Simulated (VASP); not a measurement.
A cell of Cd (hcp) near equilibrium:

```yaml
crystal:
  lattice:
    - [1.49657, -2.59213, 0.00000]
    - [1.49657, 2.59213, 0.00000]
    - [0.00000, 0.00000, 5.85101]
  atoms:
    - { symbol: Cd, position: [0.33333, 0.66667, 0.25000] }
    - { symbol: Cd, position: [0.66667, 0.33333, 0.75000] }
```

Computed with PBE GGA, VASP's PBE PAW potentials (set 64) (plane waves; VASP 6.6.1).

```csv
run,ΔE (meV/atom),σxx,σyy,σzz,"largest shear component, with its sign (GPa)",largest force (eV/Å)
as it is,0.0,0.94,0.94,1.17,0.00,0.000
after one change,23.3,5.36,4.25,3.75,0.00,0.007
```
Stress is in GPa, positive when the cell is compressed.

**Question.** Which change was made?
A. biaxial strain of -3.0 % in the xz plane
B. biaxial strain of +2.0 % in the yz plane
C. biaxial strain of +0.5 % in the xy plane

**Answer.** A, biaxial strain of -3.0 % in the xz plane

The metal is Cd in the hcp structure.
